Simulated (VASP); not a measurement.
VASP input:

**POSCAR**
```
TaC
1
    0.0000000000     2.2746000000     2.2746000000
    2.2746000000     0.0000000000     2.2746000000
    2.2746000000     2.2746000000     0.0000000000
Ta C
1 1
Direct
 -0.0153873208   0.0153873208   0.0373692078
  0.5000000000   0.5000000000   0.5000000000
```

**INCAR**
```
SYSTEM = TaC
PREC = Accurate
ENCUT = 520
EDIFF = 1E-6
NELM = 100
ALGO = Normal
LREAL = .FALSE.
LASPH = .TRUE.
ISMEAR = 1
SIGMA = 0.1
GGA = PE
LMAXMIX = 6
LWAVE = .FALSE.
LCHARG = .FALSE.
ISIF = 2
IBRON = 2
NSW = 10
POTIM = 0.5
ISYM = 0
```

**KPOINTS**
```
Automatic mesh
0
Gamma
10 10 10
0 0 0
```

POTCAR, in this order: Ta_pv C (PBE.64 set). Program: vasp_std.

The run wrote:

Read input and log: which fault does this run have?
A) molecular dynamics (IBRION = 0) was asked for without POTIM
B) POTCAR lists the elements in another order than POSCAR
C) IBRION is misspelt, so VASP ignores the line and takes its default
D) LSORBIT needs the non-collinear program vasp_ncl

C, IBRION is misspelt, so VASP ignores the line and takes its default. The run ends without an error. Against the sound run, the energy per atom (σ→0) increases by 0.043 eV/atom; the pressure rises by 2.19 GPa.

To mend it, set IBRION = 2, set NSW = 40, set EDIFFG = -0.01, remove IBRON, remove POTIM, remove ISYM.

The mended run (PBE GGA, plane waves, VASP's PBE PAW potentials (set 64)) converges, and its OSZICAR ends with
```
   4 F= -.22163756E+02 E0= -.22163903E+02  d E =-.444871E-04
```

The compound is TaC in the rock salt structure. The cell was not relaxed at this level, atoms are displaced from their ideal sites. The electron count is odd and the run is not spin-polarised, which forces a metal.
